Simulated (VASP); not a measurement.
Computed with PBE GGA, VASP's PBE PAW potentials (set 64) (plane waves; VASP 6.6.1).

Input for VASP

### POSCAR
```
K
1.0
 -2.6400000000   2.6400000000   2.6400000000
  2.6400000000  -2.6400000000   2.6400000000
  2.6400000000   2.6400000000  -2.6400000000
K
1
Cartesian
  0.0000000000   0.0000000000   0.0000000000
```

KPOINTS:
```
Automatic mesh
0
Gamma
9 9 9
0 0 0
```

INCAR:
```
# general
SYSTEM  =  K
PREC    =  Accurate
ENCUT   =  480
LREAL   =  .FALSE.
LASPH   =  .TRUE.   # aspherical one-centre terms

# electronic loop
EDIFF   =  1E-6   # SCF stop (eV)
NELM    =  100
ALGO    =  Normal

# smearing
ISMEAR  =  1   # Methfessel-Paxton
SIGMA   =  0.1   # width (eV)

# functional
GGA     =  PE   # PBE

# ions
IBRION  =  2   # conjugate gradients
NSW     =  60   # most ionic steps
ISIF    =  3
EDIFFG  =  -0.01   # ionic stop

# output
LWAVE   =  .FALSE.
LCHARG  =  .FALSE.
```

POTCAR, in this order: K_sv (PBE.64 set). Program: vasp_std.

Task: What will the output report for the number of irreducible k-points (NKPTS), largest plane-wave count, number of space-group operations, FFT grid (NGX, NGY, NGZ)?

Result: 
- number of irreducible k-points (NKPTS): 35
- largest plane-wave count: 1775
- number of space-group operations: 48
- FFT grid (NGX, NGY, NGZ): 36 × 36 × 36

The compound is K in the bcc structure. The cell relaxation met its stopping criterion at the first ionic step, so the cell stayed as given.
